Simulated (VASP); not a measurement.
Level of theory: PBE GGA, VASP's PBE PAW potentials (set 64) (plane waves; VASP).

VASP ran on this input.

File KPOINTS:
```
Automatic
0
Gamma
 9 9 5
0 0 0
```

**POSCAR**
```
MnAs
1
    1.9072440000    -3.1406900000     0.0000000000
    1.9072440000     3.1406900000     0.0000000000
    0.0000000000     0.0000000000     5.7573900000
Mn As
2 2
Direct
  0.0000000000   0.0000000000   0.5000000000
  0.0000000000   0.0000000000   0.0000000000
  0.3333330000   0.6666670000   0.2500000000
  0.6932610000   0.3599270000   0.7500000000
```

### INCAR
```
ISIF = 2   # forces and stress, cell fixed
ENCUT = 400
NELM = 100   # most electronic steps
ALGO = Normal
PREC = Accurate
MAGMOM = 2*3.6 2*0.0
LREAL = F
SIGMA = 0.1
LMAXMIX = 4   # l cut-off of mixed one-centre charges
LCHARG = F
LWAVE = F
GGA = PE   # PBE
LORBIT = 10
LASPH = T
EDIFF = 1E-6   # SCF stop (eV)
ADDGRID = T
SYSTEM = MnAs
ISPIN = 2   # spin-polarised
ISMEAR = 1
```

POTCAR, in this order: Mn_pv As (PBE.64 set). Program: vasp_std.

Output of the run:

### OSZICAR
```
       N       E                     dE             d eps       ncg     rms          rms(c)
DAV:   1     0.290463946705E+03    0.29046E+03   -0.17416E+04 14448   0.122E+03
DAV:   2    -0.130980250130E+02   -0.30356E+03   -0.29141E+03 13004   0.365E+02
DAV:   3    -0.304710553561E+02   -0.17373E+02   -0.16895E+02 14730   0.933E+01
DAV:   4    -0.308584837778E+02   -0.38743E+00   -0.38530E+00 14086   0.132E+01
DAV:   5    -0.308634342667E+02   -0.49505E-02   -0.49473E-02 14414   0.177E+00    0.170E+01
DAV:   6    -0.317927940058E+02   -0.92936E+00   -0.36959E+01 13438   0.616E+01    0.222E+01
DAV:   7    -0.280008312813E+02    0.37920E+01   -0.15649E+01 13268   0.437E+01    0.559E+00
DAV:   8    -0.281335575668E+02   -0.13273E+00   -0.10390E+00 13560   0.571E+00    0.307E+00
DAV:   9    -0.281238291705E+02    0.97284E-02   -0.19388E-01 13834   0.375E+00    0.140E+00
DAV:  10    -0.281281998201E+02   -0.43706E-02   -0.26616E-02 13440   0.111E+00    0.800E-01
DAV:  11    -0.281310411018E+02   -0.28413E-02   -0.90422E-03 14124   0.832E-01    0.220E-01
DAV:  12    -0.281313014611E+02   -0.26036E-03   -0.10954E-03 15192   0.248E-01    0.603E-02
DAV:  13    -0.281312990805E+02    0.23806E-05   -0.10079E-04 14156   0.723E-02    0.329E-02
DAV:  14    -0.281313090462E+02   -0.99657E-05   -0.28954E-05 13882   0.448E-02    0.917E-03
DAV:  15    -0.281313087489E+02    0.29725E-06   -0.23048E-06 11724   0.911E-03
   1 F= -.28131309E+02 E0= -.28131649E+02  d E =0.102155E-02  mag=     6.3431
```

OUTCAR:
```
------------------------ aborting loop because EDIFF is reached ----------------------------------------
  FORCE on cell =-STRESS in cart. coord.  units (eV):
  Direction    XX          YY          ZZ          XY          YZ          ZX
  --------------------------------------------------------------------------------------
  Total       -2.4248858     -0.7079195     -2.9206657      0.3420497      0.0000000      0.0000000
  in kB      -56.3267759    -16.4440001    -67.8430656      7.9453469      0.0000000      0.0000000
  external PRESSURE =     -46.8712805 kB  Pullay stress =       0.0000000 kB
  volume of cell :       68.97
      direct lattice vectors                 reciprocal lattice vectors
     1.907244000 -3.140690000  0.000000000     0.262158381 -0.159200685  0.000000000
     1.907244000  3.140690000  0.000000000     0.262158381  0.159200685  0.000000000
     0.000000000  0.000000000  5.757390000     0.000000000  0.000000000  0.173689814
 POSITION                                       TOTAL-FORCE (eV/Angst)
 -----------------------------------------------------------------------------------
      0.00000      0.00000      2.87870         0.248591      0.029093     -0.036593
      0.00000      0.00000      0.00000         0.248591      0.029093      0.036593
      1.90724      1.04690      1.43935         0.054083     -0.214989      0.000000
      2.00869     -1.04690      4.31804        -0.551265      0.156802      0.000000
 -----------------------------------------------------------------------------------
    total drift:                                0.000024      0.000001     -0.000000
  FREE ENERGIE OF THE ION-ELECTRON SYSTEM (eV)
  ---------------------------------------------------
  free  energy   TOTEN  =       -28.1313087489 eV

  energy  without entropy=      -28.1323302961  energy(sigma->0) =      -28.13164926

 total charge

# of ion       s       p       d       tot
------------------------------------------
    1        0.276   6.232   5.047  11.556
    2        0.276   6.232   5.047  11.556
    3        1.230   1.502   0.047   2.778
    4        1.230   1.503   0.047   2.781
--------------------------------------------------
tot          3.012  15.470  10.189  28.671

 magnetization (x)

# of ion       s       p       d       tot
------------------------------------------
    1        0.037   0.023   3.181   3.241
    2        0.037   0.023   3.181   3.241
    3        0.012  -0.150   0.007  -0.131
    4        0.012  -0.150   0.008  -0.131
--------------------------------------------------
tot          0.097  -0.253   6.377   6.221
```
(Selected blocks of OUTCAR.)

The moments were started parallel, and other spin orders were not tried in this run.

The compound is MnAs in the NiAs type structure. The cell was not relaxed at this level, atoms are displaced from their ideal sites. The run is one of a series of settings (ADDGRID = .TRUE. against the base run), some of them coarse on purpose.
